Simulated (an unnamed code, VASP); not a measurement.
## Ta (Ta(100) film of 4 layers) in two plane-wave programs

Aim: how closely do two programs agree when they are given the same cell, functional and k mesh? Of the first pair: The structure shown is the start of the unnamed-code relaxation below; VASP solves that cell, so the two are compared at the walk's first step.

Method: plane waves, with VASP 6.6.1 beside it; LDA, in the unnamed code.

## (1) Set-up

The cell holds 4 atoms: 4 Ta. Cell: a = 3.310 Å, b = 3.310 Å, c = 33.730 Å, α = 90.0°, β = 90.0°, γ = 90.0°. It derives from Ta. Vacuum lies along c. The height across the vacuum is the one that the program set for its solve, not the one typed.

## (2) the unnamed code: relaxation, LDA

The unnamed code runs on its default PAW (the set named soft_2) files.

The two programs are compared at the cell with which this relaxation starts, whose forces are those of its first step.

Contents of input.yaml:

```yaml
crystal:
  lattice:
    - [3.31, 0.0, 0.0]
    - [0.0, 3.31, 0.0]
    - [0.0, 0.0, 15.965]
  atoms:
    - { symbol: Ta, position: [0.0, 0.0, 0.3445036] }
    - { symbol: Ta, position: [0.5, 0.5, 0.44816787] }
    - { symbol: Ta, position: [0.0, 0.0, 0.55183213] }
    - { symbol: Ta, position: [0.5, 0.5, 0.6554964] }
  periodic: [true, true, false]
kpoints:
  mp_grid: { grid: [6, 6, 1] }
hamiltonian:
  xc: lda
scf:
  occupations: { method: gaussian, width: 0.1 }
output:
  forces: true
  stress: true
  eigenvalues: true
relax:
  adjacent_minimum: "off"
  f_tol: 0.05
  max_steps: 80
  cell: { stress_2d_tol: 0.02 }
```

The run is started by

```console
dft run input.yaml --threads 4 --pin off --max-ram 16384MiB --backend cpu --events-out ev --progress --plain --runs-dir out
```

Numbers of over 12 decimals in the logs are rounded to 6 here.

The program printed:

```text
Warning: crystal.periodic: the lattice vector that does not repeat stood 0.000° off the slab's normal, 15.965 Å along it as the deck builds it. The run solves the slab on a vector along the normal, 33.730 Å long, with every atom where it was (on the deck's vector they left 11.00 Å outside them, and the widest stretch free of ions among them is 1.66 Å). A fractional position that the run reports is one of the run's ce [...]
The last accepted step is kept in <dir> (removed where the run ends without a failure and the disk answers)
crystal.periodic: the lattice vector that does not repeat stood 0.000° off the slab's normal, 15.965 Å along it as the deck builds it. The run solves the slab on a vector along the normal, 33.730 Å long, with every atom where it was (on the deck's vector they left 11.00 Å outside them, and the widest stretch free of ions among them is 1.66 Å). A fractional position that the run reports is one of the run's cell, which [...]
Engine: dft, aarch64-unknown-linux-gnu
Pseudopotentials: kind: paw
Pseudopotential: Ta, paw, valence charge 13, recommended cutoff 420 eV (normal), Ta.paw
Functional definition: SPW92
  exchange = slater_x
  correlation = pw_c
Crystal: 4 atoms, lattice volume = 369.549 Å³
Basis set: ecut = 420 eV, 7297 PW (Γ)
Bands: 32, of which v1, the nominal top of the filled ones, is band 26 counted from 1 (25 counted from 0)
Symmetry: 16 space group operations
Space group: P4/nmm (ITA 129), of the structure as read, at distance tolerance 7.2e-5 Å
k-points: 10 of 36
Non-local potential: Ta, projectors of the file, l = 0: 3, l = 1: 2, l = 2: 2, l = 3: 1
PAW form: soft (Blöchl's): semilocal exchange-correlation on the pseudo side does not see the compensation charge
PAW frozen core: Ta, regenerated for the run's functional, and the local potential with it (the file was generated under x = pbe(κ = 0.804, μ = 0.219515), c = pbe(β = 0.066725))
PAW one-centre angular grid: Ta, 590 points (default); XC on 64 Gauss nodes
Initial density: superposition of atomic densities (neutral atoms: chi_scale 0, normalization atom), corrected by the library's trained network
Initial wavefunctions: pseudopotential atomic-orbital guess
Functional: x = slater, c = lda
SCF iter   1: F=—  HF=-38725.756578 eV  |F-HF|=—  |Δ(HF+E_count)|=         —  Δρ=6.35e-3  dr2=8.69e-1  ethr=1.77e-3  ⟨swp⟩=11.0  Hψ=1968  notcnv=0
preconditioner: auto → LDOS  [metal: Δε(μ)=0.103 eV  Ē_g=3.317 eV  σ=0.100 eV  W_gap=0.50  n_scr=40 (ndim 8)  ℏωp=8.6 eV  f_vac=0.713  D(μ)=4.29/eV (n_scr^D=14)  β→1.0]
SCF iter   2: F=—  HF=-38725.741822 eV  |F-HF|=—  |Δ(HF+E_count)|=   1.48e-2  Δρ=5.88e-3  dr2=9.53e-1  ethr=1.67e-3  ⟨swp⟩=3.8  Hψ=657  notcnv=0  defer=6
SCF iter   3: F=—  HF=-38725.676475 eV  |F-HF|=—  |Δ(HF+E_count)|=   6.53e-2  Δρ=1.21e-3  dr2=3.10e-2  ethr=1.67e-3  ⟨swp⟩=3.0  Hψ=467  notcnv=0  defer=6
[...]
SCF iter   1: F=—  HF=-38726.478006 eV  |F-HF|=—  |Δ(HF+E_count)|=         —  Δρ=7.11e-4  dr2=1.51e-2  ethr=2.90e-5  ⟨swp⟩=1.5  Hψ=1798  notcnv=0
preconditioner: auto → LDOS  [metal: Δε(μ)=0.136 eV  Ē_g=3.721 eV  σ=0.100 eV  W_gap=0.47  n_scr=20 (ndim 8)  ℏωp=9.4 eV  f_vac=0.703  D(μ)=4.57/eV (n_scr^D=16)  β→1.0]
SCF iter   2: F=—  HF=-38726.477486 eV  |F-HF|=—  |Δ(HF+E_count)|=   5.20e-4  Δρ=3.86e-4  dr2=4.53e-3  ethr=2.90e-5  ⟨swp⟩=2.7  Hψ=417  notcnv=0
SCF iter   3: F=—  HF=-38726.477253 eV  |F-HF|=—  |Δ(HF+E_count)|=   2.33e-4  Δρ=1.18e-4  dr2=2.63e-4  ethr=8.70e-6  ⟨swp⟩=2.9  Hψ=508  notcnv=0
SCF iter   4: F=—  HF=-38726.477177 eV  |F-HF|=—  |Δ(HF+E_count)|=   7.64e-5  Δρ=3.08e-5  dr2=6.11e-6  ethr=5.07e-7  ⟨swp⟩=3.4  Hψ=625  notcnv=0
SCF iter   5: F=—  HF=-38726.477179 eV  |F-HF|=—  |Δ(HF+E_count)|=   1.76e-6  Δρ=9.63e-6  dr2=1.57e-6  ethr=1.17e-8  ⟨swp⟩=4.0  Hψ=653  notcnv=0
SCF iter   6: F=-38726.477179 eV  HF=-38726.477179 eV  |F-HF|=1.78e-8  |Δ(HF+E_count)|=   4.07e-7  Δρ=2.57e-6  dr2=5.95e-8  ethr=7.69e-10  ⟨swp⟩=10.9  Hψ=2197  notcnv=0
SCF 8 converged in 6 iterations: F = -38726.477179 eV  dr2 = 5.95e-8
relax step   8: F+E_penalty+E_count = -38726.47717921 eV  Δ(F+E_penalty+E_count) = -1.651e-3 eV  max|allowed force component| = 1.790e-2 eV/Å  Δτ_max = 0.0068 Å  P = -0.154 N/m  Ω = 310.060 Å³  energy of the carried Pulay correction = +2.945e-3 eV  fix = [c, alpha, beta]  reactions: c -0.000 N/m  (6 SCF iters, dr2 threshold 4.00e-7 eV, accepted)
[...]
relax step   9: F+E_penalty+E_count = -38726.47723275 eV  Δ(F+E_penalty+E_count) = -5.355e-5 eV  max|allowed force component| = 7.488e-3 eV/Å  Δτ_max = 0.0025 Å  P = +0.016 N/m  Ω = 309.953 Å³  energy of the carried Pulay correction = +2.951e-3 eV  fix = [c, alpha, beta]  reactions: c +0.000 N/m  (6 SCF iters, dr2 threshold 2.65e-8 eV, accepted)
[...]
relax step  10: F+E_penalty+E_count = -38726.47580771 eV  Δ(F+E_penalty+E_count) = +1.425e-3 eV  max|allowed force component| = 7.489e-3 eV/Å  Δτ_max = 0.0000 Å  P = -0.004 N/m  Ω = 309.953 Å³  fix = [c, alpha, beta]  reactions: c -0.000 N/m  stress off target by 4.01e-3 N/m on what of the cell is left free  SCF on the basis re-selected at this cell (its energy is not comparable with the rows above)  (7 SCF iters)
basis re-selected at this cell: Δ(F+E_penalty+E_count) = +1.425e-3 eV, ΔP = -0.020 N/m vs the last step (what re-selecting the basis moved, of the pressure what is left beyond the Pulay correction that the steps carried, after the strain that the cell walked since its last selection, with what the two solves' SCF thresholds leave and, on support functions, any second-order correction that the steps lacked; it is no m [...]
SCF converged after 7 iterations
Free energy (F): -38726.475808 eV
Harris-Foulkes:  -38726.475808 eV  (|F-HF|=6.55e-11)
Internal energy: -38726.452035 eV  (E = F + TS)
E sigma→0 (E₀):  -38726.463921 eV
Entropy (-TS):   -0.023773 eV (-5.943 meV/atom)
Fermi energy:    -4.411980 eV
--- Per-component energies (eV) ---
  E_band       = -1643.789350
  E_kinetic    = 1467.129257
  E_local      = -164220.969643  (includes V_loc(G=0)·N_el)
  E_nonlocal   = 84.596512
  E_hartree    = 81155.770148
  E_xc         = -865.396966
  E_vxc        = -813.736218  (∫ρ·V_xc dr)
  E_paw        = -32596.137222  (= ΣΔE_a)
  E_vpaw       = -472.350527  (= ΣTr[D̂ρ^β])
  E_aug_tail   = 0.000603  (compensation charges beyond the density's cutoff)
  E_ewald      = 76247.519665
  E_core_change = 1.035611  (= ΣΔE_core)
  E_smearing   = -0.023773  (= −TS)
  E_closure    = 0.000000  (closes the sum)
  Σ components = -38726.475808   (vs F -38726.475808, Δ=0.00e0)
--- Forces (eV/Å), atoms counted from 1 ---
  atom   1  Ta     0.00000000    -0.00000000    -0.00314895
  atom   2  Ta     0.00000000    -0.00000000    -0.00748919
  atom   3  Ta    -0.00000000     0.00000000     0.00748919
  atom   4  Ta    -0.00000000     0.00000000     0.00314895
  max |Σ_I F_I| component: 8.67e-19 eV/Å
--- 2D stress c σ (N/m, compression-positive) ---
       -0.004012       0.000000      -0.000000
        0.000000      -0.004012       0.000000
       -0.000000       0.000000      -0.000000
  P = ½ c Tr σ = -0.0040 N/m
--- Band table (eV; the first three rows and the last of 10) ---
  k-point 0: bands = [... 22 lower, -5.5885, -5.0302, -4.6778, -4.3769, -4.3769, -3.4396, -3.4396, -3.3753, ... 2 higher]
  k-point 1: bands = [... 22 lower, -5.6670, -5.1732, -4.9089, -4.4030, -4.1403, -3.9327, -3.6501, -2.9276, ... 2 higher]
  k-point 2: bands = [... 22 lower, -5.2640, -5.2582, -5.0397, -4.9827, -4.8875, -3.5538, -3.5224, -3.5007, ... 2 higher]
  k-point 9: bands = [... 22 lower, -6.5496, -6.5496, -4.5448, -4.5448, -1.8313, -1.8313, -1.7332, -1.7332, ... 2 higher]
--- Relaxed structure (9 steps of the walk, 8 accepted, 1 SCFs on fresh bases) ---
  F+E_penalty+E_count = -38726.47580771 eV   max|allowed force component| = 7.489e-3 eV/Å   (the final SCF, on the basis selected at the relaxed cell)
  cell:  # Å, volume = 309.9535 Å³
    - [3.031378, 0, 0]
    - [0, 3.031378, 0]
    - [0, 0, 33.730000104]
  atoms:
    - { symbol: Ta, position: [0, 0, 0.157673] }
    - { symbol: Ta, position: [0.5, 0.5, 0.210455] }
    - { symbol: Ta, position: [0, 0, 0.262862] }
    - { symbol: Ta, position: [0.5, 0.5, 0.315644] }
```

Elapsed: 19 s, on 4 threads of Arm Neoverse V2, shared host; peak memory 0.64 GiB.

## (3) VASP: single point, LDA, start cell, pair 1

The same cell, functional (in two slightly different forms), mesh and smearing now go to VASP, with its own data sets.

Lines of VASP's logs that name or quote its potential files are left out.

Contents of INCAR:

```
SYSTEM = Ta
PREC = Accurate
ENCUT = 400
EDIFF = 1E-06
NELM = 120
ISMEAR = 0
SIGMA = 0.1
LREAL = .FALSE.
ALGO = Normal
GGA = PW92
NBANDS = 28
LASPH = .TRUE.
LORBIT = 11
LWAVE = .FALSE.
LCHARG = .FALSE.
ISIF = 2
LDIPOL = .TRUE.
IDIPOL = 3
DIPOL = 0.5 0.5 0.237
LVHAR = .TRUE.
GGA_COMPAT = .FALSE.
NELMDL = -8
KPAR = 2
```

Contents of POSCAR:

```
Ta
1.0
    3.3100000000      0.0000000000      0.0000000000
    0.0000000000      3.3100000000      0.0000000000
    0.0000000000      0.0000000000     33.7300000000
Ta
4
Direct
    0.0000000000      0.0000000000      0.1630595909
    0.5000000000      0.5000000000      0.2121257041
    0.0000000000      0.0000000000      0.2611918174
    0.5000000000      0.5000000000      0.3102579306
```

Contents of KPOINTS:

```
Automatic mesh
0
Gamma
6 6 1
0 0 0
```

PAW data sets: Ta_pv (LDA family, release 64).

The run is started by

```console
mpirun -np 2 vasp_std
```

The program printed:

```text
[banner, memory and clock lines left out]
running    2 mpi-ranks, on    1 nodes
 distrk:  each k-point on    1 cores,    2 groups
 distr:  one band on    1 cores,    1 groups

 POSCAR found type information on POSCAR Ta
 POSCAR found :  1 types and       4 ions
|                                                                             |
|               ----> ADVICE to this user running VASP <----                  |
|                                                                             |
|     You enforced a specific xc type in the INCAR file but a different       |
|     [... a line on the potential file left out ...]
|     I HOPE YOU KNOW WHAT YOU ARE DOING!                                     |
|                                                                             |

 LDA part: xc-table for (Slater(with rela. corr.)+PW92), standard interpolation
 POSCAR, INCAR and KPOINTS ok, starting setup
 FFT: planning ... GRIDC
 FFT: planning ... GRID_SOFT
 FFT: planning ... GRID
 WAVECAR not read
 entering main loop
       N       E                     dE             d eps       ncg     rms          rms(c)
DAV:   1     0.230510578793E+03    0.23051E+03   -0.21683E+04   792   0.101E+03
DAV:   2    -0.366171701819E+02   -0.26713E+03   -0.26257E+03   732   0.269E+02
DAV:   3    -0.514120827040E+02   -0.14795E+02   -0.14385E+02   632   0.542E+01
DAV:   4    -0.522011978534E+02   -0.78912E+00   -0.77553E+00   816   0.102E+01
DAV:   5    -0.522183535795E+02   -0.17156E-01   -0.16986E-01   832   0.139E+00
DAV:   6    -0.522188254335E+02   -0.47185E-03   -0.47130E-03   852   0.203E-01
DAV:   7    -0.522188420420E+02   -0.16608E-04   -0.16600E-04   824   0.339E-02
DAV:   8    -0.522188430596E+02   -0.10176E-05   -0.10172E-05   732   0.620E-03    0.238E+01
DAV:   9    -0.508341461790E+02    0.13847E+01   -0.69467E+01   756   0.415E+01    0.126E+01
DAV:  10    -0.525953131938E+02   -0.17612E+01   -0.10026E+02   724   0.326E+01    0.120E+01
DAV:  11    -0.467893563251E+02    0.58060E+01   -0.21315E+01   708   0.168E+01    0.314E+00
DAV:  12    -0.465774468285E+02    0.21191E+00   -0.23027E+00   776   0.826E+00    0.121E+00
DAV:  13    -0.465909725612E+02   -0.13526E-01   -0.14277E-01   744   0.202E+00    0.111E+00
DAV:  14    -0.465601162722E+02    0.30856E-01   -0.93660E-02   652   0.131E+00    0.570E-01
[...]
DAV:  20    -0.465579378117E+02   -0.20854E-03   -0.75507E-05   656   0.460E-02    0.939E-03
DAV:  21    -0.465581161114E+02   -0.17830E-03   -0.52360E-05   676   0.247E-02    0.117E-02
DAV:  22    -0.465581673997E+02   -0.51288E-04   -0.18946E-05   652   0.229E-02    0.344E-03
DAV:  23    -0.465581971031E+02   -0.29703E-04   -0.20581E-06   416   0.496E-03    0.179E-03
DAV:  24    -0.465582195406E+02   -0.22438E-04   -0.30635E-06   404   0.644E-03    0.216E-03
DAV:  25    -0.465582229810E+02   -0.34404E-05   -0.39239E-07   372   0.332E-03    0.162E-03
DAV:  26    -0.465582249445E+02   -0.19635E-05   -0.28444E-07   332   0.276E-03    0.447E-04
DAV:  27    -0.465582253891E+02   -0.44455E-06   -0.16625E-07   332   0.180E-03
   1 F= -.46558225E+02 E0= -.46545954E+02  d E =-.245436E-01
```

From OUTCAR (step 3):

```text
ion  position               nearest neighbor table
   1  0.000  0.000  0.163-   2 2.87   2 2.87   2 2.87   2 2.87   3 3.31
   2  0.500  0.500  0.212-   1 2.87   1 2.87   1 2.87   1 2.87   3 2.87   3 2.87   3 2.87   3 2.87
                             4 3.31
   3  0.000  0.000  0.261-   4 2.87   4 2.87   4 2.87   4 2.87   2 2.87   2 2.87   2 2.87   2 2.87
                             1 3.31
   4  0.500  0.500  0.310-   3 2.87   3 2.87   3 2.87   3 2.87   2 3.31

  LATTYP: Found a simple tetragonal cell.
 ALAT       =     3.3100000000
 C/A-ratio  =    10.1903323263

 Subroutine GETGRP returns: Found 16 space group operations
 (whereof  8 operations were pure point group operations)

The static configuration has the point symmetry C_4v.
 The point group associated with its full space group is D_4h.

 Found     10 irreducible k-points:

   k-points           NKPTS =     10   k-points in BZ     NKDIM =     10   number of bands    NBANDS=     28

   dimension x,y,z NGX =    24 NGY =   24 NGZ =  224
   dimension x,y,z NGXF=    48 NGYF=   48 NGZF=  448

   ENCUT  =  400.0 eV  29.40 Ry    5.42 a.u.   5.40  5.40 55.01*2*pi/ulx,y,z

   NELECT =      44.0000    total number of electrons

 k-points in reciprocal lattice and weights: Automatic mesh
   0.00000000  0.00000000  0.00000000       0.028
   0.16666667  0.00000000  0.00000000       0.111
   0.33333333  0.00000000  0.00000000       0.111
   0.50000000  0.00000000  0.00000000       0.056
   0.16666667  0.16666667  0.00000000       0.111
   0.33333333  0.16666667  0.00000000       0.222
   0.50000000  0.16666667  0.00000000       0.111
   0.33333333  0.33333333  0.00000000       0.111
   0.50000000  0.33333333  0.00000000       0.111
   0.50000000  0.50000000  0.00000000       0.028

 dipolmoment           0.000000      0.000000     -0.000000 electrons x Angstroem

 average (electrostatic) potential at core
       1 -45.8001       2 -44.7998       3 -44.7998       4 -45.8001

 E-fermi :  -2.1378

 k-point     1 :       0.0000    0.0000    0.0000
  band No.  band energies     occupation
    ...
     17      -5.5633      2.00000
     18      -4.5418      2.00000
     19      -2.3995      1.99979
     20      -2.3595      1.99828
     21      -2.1401      1.02553
     22      -1.8545      0.00006
     23      -1.8545      0.00006
     24      -1.6055      0.00000
     25      -1.6055      0.00000
     26      -1.4454      0.00000
    ...

 k-point     2 :       0.1667    0.0000    0.0000
  band No.  band energies     occupation
    ...
     19      -2.8620      2.00000
     20      -2.4592      1.99999
     21      -2.4564      1.99999
     22      -2.2731      1.94437
     23      -2.2213      1.76243
     24      -1.3907      0.00000
     25      -1.2906      0.00000
     26      -1.2260      0.00000
     27      -1.2076      0.00000
     28       0.0426      0.00000

 k-point     3 :       0.3333    0.0000    0.0000
  band No.  band energies     occupation
    ...
     18      -3.2009      2.00000
     19      -3.1215      2.00000
     20      -2.8976      2.00000
     21      -2.8575      2.00000
     22      -2.5997      2.00000
     23      -1.9370      0.00452
     24      -1.7830      0.00000
     25      -1.5704      0.00000
     26      -0.7345      0.00000
     27      -0.5401      0.00000
    ...

  Total      -10.9072822    -10.9072822     -6.8595424      0.0000000     -0.0000000      0.0000000
  in kB      -47.2884201    -47.2884201    -29.7394819      0.0000000     -0.0000000      0.0000000
  external PRESSURE =     -41.4387740 kB  Pullay stress =       0.0000000 kB

  energy-cutoff  :      400.00
  volume of cell :      369.55
      direct lattice vectors                 reciprocal lattice vectors
     3.310000000  0.000000000  0.000000000     0.302114804  0.000000000  0.000000000
     0.000000000  3.310000000  0.000000000     0.000000000  0.302114804  0.000000000
     0.000000000  0.000000000 33.730000000     0.000000000  0.000000000  0.029647198

 POSITION                                       TOTAL-FORCE (eV/Angst)
 -----------------------------------------------------------------------------------
      0.00000      0.00000      5.50000        -0.000000      0.000000      1.546840
      1.65500      1.65500      7.15500        -0.000000      0.000000     -0.518379
      0.00000      0.00000      8.81000         0.000000      0.000000      0.518379
      1.65500      1.65500     10.46500         0.000000      0.000000     -1.546840
 -----------------------------------------------------------------------------------
    total drift:                                0.000000     -0.000000     -0.000029

  FREE ENERGIE OF THE ION-ELECTRON SYSTEM (eV)
  ---------------------------------------------------
  free  energy   TOTEN  =       -46.5582253891 eV

  energy  without entropy=      -46.5336818381  energy(sigma->0) =      -46.54595361

 vacuum level on the upper side and lower side of the slab         2.088         2.088

 total charge
# of ion       s       p       d       tot
------------------------------------------
    1        0.370   6.068   2.265   8.703
    2        0.368   6.173   2.373   8.914
    3        0.368   6.173   2.373   8.914
    4        0.370   6.068   2.265   8.703
--------------------------------------------------
tot          1.477  24.480   9.277  35.234

[... 3 further parts left out ...]
```

The run ends at a pressure of -4.14 GPa, with forces up to 1.5 eV/Å.

## (4) Side by side

Known differences besides the potentials themselves: the unnamed code cuts the interaction across the vacuum, VASP repeats the sheet with a dipole correction (LDIPOL); the data sets hold 52 valence electrons in the unnamed code (on its default PAW (the set named soft_2) files) and 44 in VASP; the cutoff is 420 eV in the unnamed code and 400 eV in VASP; VASP's log shows a relativistic correction to its local exchange, the unnamed code's none. Total energies have different zeros and are not compared.

Forces (eV/Å; atoms numbered as in POSCAR):

```
atom       unnamed x, y, z          VASP x, y, z
 Ta1   0.000, 0.000, 1.580   0.000, 0.000, 1.547
 Ta2  0.000, 0.000, -0.523  0.000, 0.000, -0.518
 Ta3   0.000, 0.000, 0.523   0.000, 0.000, 0.518
 Ta4  0.000, 0.000, -1.580  0.000, 0.000, -1.547
```

The forces differ by 14 meV/Å r.m.s., which is 2.1 % of the r.m.s. force of 0.666 eV/Å (both taken over all components). Where the cell holds vacuum, a pressure given here is an average over it and none of the material.

## (5) the unnamed code: relaxation, LDA

This run makes the geometry at which the two programs are then compared.

The structure compared here is the end of the unnamed-code relaxation.

This is the run of step 2 again, met here at its other cell.

(Continued in part 2 of 2.)

[Lines on the potential files, build, host, timing and source positions are cut from VASP's logs without a mark.]

[Logs are printed without paths, hosts, clocks, repeated set-up lines and the standing remarks that a program may print on its own settings, such as how far it seeks lower states.]

[Hosts, paths, dates, database ids (printed as entryN), source tags and the programs' standing remarks are cut or masked in the printed files.]

[VASP runs that did not converge can be left out without a line of their own.]
